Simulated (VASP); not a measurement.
VASP ran on this input.

KPOINTS:
```
Automatic mesh
0
Gamma
9 9 9
0 0 0
```

INCAR:
```
SYSTEM = TiCo
PREC = Accurate
ENCUT = 400
EDIFF = 1E-6
NELM = 100
ALGO = Normal
LREAL = .FALSE.
LASPH = .TRUE.
ISMEAR = 1
SIGMA = 0.1
LMAXMIX = 4
LWAVE = .FALSE.
LCHARG = .FALSE.
ISIF = 2
METAGGA = R2SCAN
LEPSILON = .TRUE.
```

File POSCAR:
```
TiCo
1
    3.0498000000     0.0000000000     0.0000000000
    0.0000000000     3.0498000000     0.0000000000
    0.0000000000     0.0000000000     3.0498000000
Ti Co
1 1
Direct
  0.0000000000   0.0000000000   0.0000000000
  0.5000000000   0.5000000000   0.5000000000
```

POTCAR, in this order: Ti_sv Co (PBE.64 set). Program: vasp_std.

Output

### standard output
```
 POSCAR found type information on POSCAR TiCo
 POSCAR found :  2 types and       2 ions
 Reading from existing POTCAR
 Reading from existing POTCAR

 -----------------------------------------------------------------------------
|                                                                             |
|               ----> ADVICE to this user running VASP <----                  |
|                                                                             |
|     You enforced a specific xc type in the INCAR file but a different       |
|     type was found in the POTCAR file.                                      |
|     I HOPE YOU KNOW WHAT YOU ARE DOING!                                     |
|                                                                             |
 -----------------------------------------------------------------------------

 LDA part: xc-table for (None), standard interpolation
 POSCAR, INCAR and KPOINTS ok, starting setup
 WAVECAR not read
 entering main loop
       N       E                     dE             d eps       ncg     rms          rms(c)
DAV:   1     0.123341365237E+03    0.12334E+03   -0.91053E+03   980   0.159E+03
DAV:   2    -0.252190545876E+02   -0.14856E+03   -0.14619E+03   998   0.385E+02
DAV:   3    -0.338455081982E+02   -0.86265E+01   -0.85616E+01  1544   0.103E+02
DAV:   4    -0.341046769961E+02   -0.25917E+00   -0.25820E+00  1188   0.149E+01
DAV:   5    -0.341158316097E+02   -0.11155E-01   -0.11154E-01  1486   0.275E+00    0.144E+01
DAV:   6    -0.283006247079E+02    0.58152E+01   -0.32505E+01  1164   0.923E+01    0.127E+01
DAV:   7    -0.279512227892E+02    0.34940E+00   -0.29081E+01  1622   0.561E+01    0.177E+01
DAV:   8    -0.266077618370E+02    0.13435E+01   -0.12946E+01  1520   0.310E+01    0.233E+00
DAV:   9    -0.265517690913E+02    0.55993E-01   -0.76141E-01  1276   0.574E+00    0.127E+00
DAV:  10    -0.265867809050E+02   -0.35012E-01   -0.17575E-01  1340   0.453E+00    0.194E+00
DAV:  11    -0.265612029894E+02    0.25578E-01   -0.15013E-01  1496   0.420E+00    0.306E-01
DAV:  12    -0.265624968717E+02   -0.12939E-02   -0.63029E-03  1240   0.836E-01    0.169E-01
DAV:  13    -0.265624960392E+02    0.83253E-06   -0.40588E-04  1358   0.245E-01    0.108E-01
DAV:  14    -0.265625860057E+02   -0.89967E-04   -0.20663E-04  1076   0.147E-01    0.234E-02
DAV:  15    -0.265625901348E+02   -0.41291E-05   -0.34040E-05  1408   0.592E-02    0.192E-02
DAV:  16    -0.265625940337E+02   -0.38989E-05   -0.34644E-06   938   0.176E-02    0.903E-03
DAV:  17    -0.265625961276E+02   -0.20939E-05   -0.67157E-06  1130   0.180E-02    0.228E-03
DAV:  18    -0.265625963572E+02   -0.22961E-06   -0.44819E-07   540   0.594E-03
   1 F= -.26562596E+02 E0= -.26561089E+02  d E =-.452352E-02

 -----------------------------------------------------------------------------
|                                                                             |
|     EEEEEEE  RRRRRR   RRRRRR   OOOOOOO  RRRRRR      ###     ###     ###     |
|     E        R     R  R     R  O     O  R     R     ###     ###     ###     |
|     E        R     R  R     R  O     O  R     R     ###     ###     ###     |
|     EEEEE    RRRRRR   RRRRRR   O     O  RRRRRR       #       #       #      |
|     E        R   R    R   R    O     O  R   R                               |
|     E        R    R   R    R   O     O  R    R      ###     ###     ###     |
|     EEEEEEE  R     R  R     R  OOOOOOO  R     R     ###     ###     ###     |
|                                                                             |
|     You have switched on METAGGA and linear-response routines. This         |
|     combination is currently not supported. If you have selected            |
|     LEPSILON=.TRUE., you can try using LCALCEPS=.TRUE. instead. In all      |
|     other cases, VASP will stop. SOOO sorry...                              |
|                                                                             |
|       ---->  I REFUSE TO CONTINUE WITH THIS SICK JOB ... BYE!!! <----       |
|                                                                             |
 -----------------------------------------------------------------------------
```

Read the log: what went wrong, and how is it fixed?

The cause: LEPSILON was set with a meta-GGA. VASP stops with an error: You have switched on METAGGA and linear-response routines. This combination is currently not supported. If you have selected LEPSILON=.TRUE., you can try using LCALCEPS=.TRUE. instead. In all other cases, VASP will stop. SOOO sorry... ----> I REFUSE TO CONTINUE WITH THIS SICK JOB ... BYE!!! <---- In an insulator, use a GGA with LEPSILON, or finite fields (LCALCEPS) with the meta-GGA. TiCo is a metal, which has no finite static dielectric constant to compute, so here the mend is to drop LEPSILON. The plain static run on this cell (PBE GGA, plane waves, VASP's PBE PAW potentials (set 64)) converges, and its OSZICAR ends with
```
   1 F= -.15533970E+02 E0= -.15532073E+02  d E =-.568977E-02
```

The compound is TiCo in the CsCl type structure. The cell was not relaxed at this level. The run is not spin-polarised, so no magnetic state was tried. The electron count is odd and the run is not spin-polarised, which forces a metal.
